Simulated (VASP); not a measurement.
Input:

```yaml
crystal:
  lattice:
    - [1.51551, -2.62494, 0.00000]
    - [1.51551, 2.62494, 0.00000]
    - [0.00000, 0.00000, 3.22816]
  atoms:
    - { symbol: Ti, position: [0.00000, 0.00000, 0.00000] }
    - { symbol: B, position: [0.33333, 0.66667, 0.50774] }
    - { symbol: B, position: [0.66667, 0.33333, 0.50000] }
```

Calculation: PBE GGA, VASP's PBE PAW potentials (set 64) (plane waves; VASP 6.6.1). Settings: 600 eV cut-off, 10×10×10 Γ-centred mesh, first-order Methfessel-Paxton smearing of 0.10 eV, potentials Ti_sv B.

Q: Estimate the energy per atom (σ→0), largest force, band gap (on the k-mesh) with the smallest direct gap where there is one.

A: 
| Property | Value |
|---|---|
| band gap (on the k-mesh) | none (metal, semimetal or under 0.01 eV) |
| energy per atom (σ→0) | -8.141 eV/atom |
| largest force | 0.233 eV/Å |

Only differences to runs with the same potentials and settings are physical.

The compound is TiB2 in the AlB2 type structure. This cell was strained or had an atom moved on purpose.
